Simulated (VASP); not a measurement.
These are PBE GGA, VASP's PBE PAW potentials (set 64) (plane waves; VASP) values and carry that method's errors.

VASP ran on this input.

KPOINTS:
```
Automatic mesh
0
Gamma
8 8 8
0 0 0
```

### POSCAR
```
Rb
1
   -2.8362085326     2.8362085326     2.8362085326
    2.8362085326    -2.8362085326     2.8362085326
    2.8362085326     2.8362085326    -2.8362085326
Rb
1
Direct
  0.0000000000   0.0000000000   0.0000000000
```

### INCAR
```
SYSTEM=Rb
PREC=Accurate; ENCUT=400; LREAL=.FALSE.
LASPH=.TRUE.
EDIFF=1E-8; NELM=100; ALGO=Normal
LMAXMIX=4
ISMEAR=1; SIGMA=0.1
GGA=PE
IBRION=1; NSW=30; ISIF=2
EDIFFG=-0.001
LWAVE=.FALSE.; LCHARG=.FALSE.
```

POTCAR, in this order: Rb_sv (PBE.64 set). Program: vasp_std.

What VASP printed:

### OSZICAR
```
       N       E                     dE             d eps       ncg     rms          rms(c)
DAV:   1     0.396726784059E+02    0.39673E+02   -0.30369E+03   464   0.678E+02
DAV:   2     0.116396056744E+01   -0.38509E+02   -0.38426E+02   496   0.134E+02
DAV:   3    -0.890586206793E+00   -0.20545E+01   -0.20546E+01   640   0.337E+01
DAV:   4    -0.927751528696E+00   -0.37165E-01   -0.37154E-01   760   0.392E+00
DAV:   5    -0.927908962383E+00   -0.15743E-03   -0.15743E-03   704   0.221E-01    0.117E+00
DAV:   6    -0.928532360271E+00   -0.62340E-03   -0.17344E-03   704   0.287E-01    0.702E-01
DAV:   7    -0.929430849671E+00   -0.89849E-03   -0.33787E-03   640   0.391E-01    0.451E-02
DAV:   8    -0.929544622269E+00   -0.11377E-03   -0.15735E-04   656   0.125E-01    0.111E-02
DAV:   9    -0.929547517047E+00   -0.28948E-05   -0.53802E-06   768   0.164E-02    0.551E-03
DAV:  10    -0.929547897760E+00   -0.38071E-06   -0.22894E-06   648   0.980E-03    0.673E-04
DAV:  11    -0.929547963353E+00   -0.65592E-07   -0.80570E-08   736   0.216E-03    0.315E-04
DAV:  12    -0.929547935777E+00    0.27576E-07   -0.84982E-09   672   0.532E-04    0.106E-04
DAV:  13    -0.929547938170E+00   -0.23924E-08   -0.11427E-09   320   0.211E-04
   1 F= -.92954794E+00 E0= -.92906276E+00  d E =-.929548E+00
```

OUTCAR:
```
------------------------ aborting loop because EDIFF is reached ----------------------------------------
  FORCE on cell =-STRESS in cart. coord.  units (eV):
  Direction    XX          YY          ZZ          XY          YZ          ZX
  --------------------------------------------------------------------------------------
  Total        0.0003789      0.0003789      0.0003789     -0.0000000     -0.0000000     -0.0000000
  in kB        0.0066528      0.0066528      0.0066528     -0.0000000     -0.0000000     -0.0000000
  external PRESSURE =       0.0066528 kB  Pullay stress =       0.0000000 kB
  volume of cell :       91.26
      direct lattice vectors                 reciprocal lattice vectors
    -2.836208533  2.836208533  2.836208533     0.000000000  0.176291692  0.176291692
     2.836208533 -2.836208533  2.836208533     0.176291692  0.000000000  0.176291692
     2.836208533  2.836208533 -2.836208533     0.176291692  0.176291692  0.000000000
 POSITION                                       TOTAL-FORCE (eV/Angst)
 -----------------------------------------------------------------------------------
      0.00000      0.00000      0.00000         0.000000     -0.000000      0.000000
 -----------------------------------------------------------------------------------
    total drift:                                0.000000      0.000000     -0.000000
  FREE ENERGIE OF THE ION-ELECTRON SYSTEM (eV)
  ---------------------------------------------------
  free  energy   TOTEN  =        -0.9295479382 eV

  energy  without entropy=       -0.9280924186  energy(sigma->0) =       -0.92906276

 reached required accuracy - stopping structural energy minimisation
```
(Selected blocks of OUTCAR.)

**OUTCAR**
```
 val. band max:       -0.0135670168   @ k =   0.2500   0.2500   0.0000

 cond. band min:       0.0852503694   @ k =   0.3750   0.1250   0.0000


 Fermi energy:         0.0434168674

 k-point     1 :       0.0000    0.0000    0.0000
  band No.  band energies     occupation
      1     -28.8982      2.00000
      2     -12.9409      2.00000
      3     -12.9409      2.00000
      4     -12.9409      2.00000
      5      -1.9619      2.00000
      6       3.6818      0.00000
      7       3.6818      0.00000
      8       3.6818      0.00000

 k-point     2 :       0.1250    0.0000    0.0000
  band No.  band energies     occupation
      1     -28.8977      2.00000
      2     -12.9551      2.00000
      3     -12.9456      2.00000
      4     -12.9409      2.00000
      5      -1.7788      2.00000
      6       3.3625      0.00000
      7       3.4430      0.00000
      8       3.8505      0.00000

 k-point     3 :       0.2500    0.0000    0.0000
  band No.  band energies     occupation
      1     -28.8962      2.00000
      2     -12.9888      2.00000
      3     -12.9568      2.00000
      4     -12.9409      2.00000
      5      -1.2554      2.00000
      6       2.4688      0.00000
      7       3.0189      0.00000
      8       4.3443      0.00000

 k-point     4 :       0.3750    0.0000    0.0000
  band No.  band energies     occupation
      1     -28.8947      2.00000
      2     -13.0219      2.00000
      3     -12.9680      2.00000
      4     -12.9409      2.00000
      5      -0.4731      2.00000
      6       1.5249     -0.00000
      7       2.7027      0.00000
      8       4.4120      0.00000

 k-point     5 :       0.5000    0.0000    0.0000
  band No.  band energies     occupation
      1     -28.8941      2.00000
      2     -13.0355      2.00000
      3     -12.9726      2.00000
      4     -12.9409      2.00000
      5       0.2461     -0.01465
      6       0.7837     -0.00000
      7       2.5903      0.00000
...
```

The crystal is Rb in the bcc structure, a metal: the spacing between the printed val. band max and cond. band min comes from the finite k-mesh and is no band gap. It was relaxed first. The start is the result of an earlier pass.
